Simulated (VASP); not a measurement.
The run uses r2SCAN meta-GGA with VASP's PBE PAW potentials (set 64) and plane waves.

Input for VASP

INCAR:
```
ALGO = Normal
CSHIFT = 0.1
EDIFF = 1E-7
ENCUT = 400
ISMEAR = 0
LASPH = .TRUE.
LCHARG = .FALSE.
LMAXMIX = 4
LMIXTAU = .TRUE.
LOPTICS = .TRUE.
LPEAD = .TRUE.
LREAL = .FALSE.
LWAVE = .FALSE.
METAGGA = R2SCAN
NBANDS = 42
NEDOS = 1001
NELM = 100
PREC = Accurate
SIGMA = 0.01
SYSTEM = TlI
```

File POSCAR:
```
TlI
1
    4.2416626120     0.0000000000    -0.0000000000
   -0.0000000000     4.2416626120     0.0000000000
   -0.0000000000    -0.0000000000     4.2416626120
Tl I
1 1
Direct
  0.0000000000   0.0000000000   0.0000000000
  0.5000000000   0.5000000000   0.5000000000
```

File KPOINTS:
```
Automatic mesh
0
Gamma
8 8 8
0 0 0
```

POTCAR, in this order: Tl_d I (PBE.64 set). Program: vasp_std.

Question: What will the output report for the number of irreducible k-points (NKPTS), largest plane-wave count, number of space-group operations, FFT grid (NGX, NGY, NGZ)?

Answer: 
The number of irreducible k-points (NKPTS) is 35, the largest plane-wave count is 1406 and the number of space-group operations comes out as 48. The FFT grid (NGX, NGY, NGZ) is 28 × 28 × 28.

The structure comes from a computed database's TlI entry (Pm-3m); how it stands against other phases isn't given here. It was relaxed first.
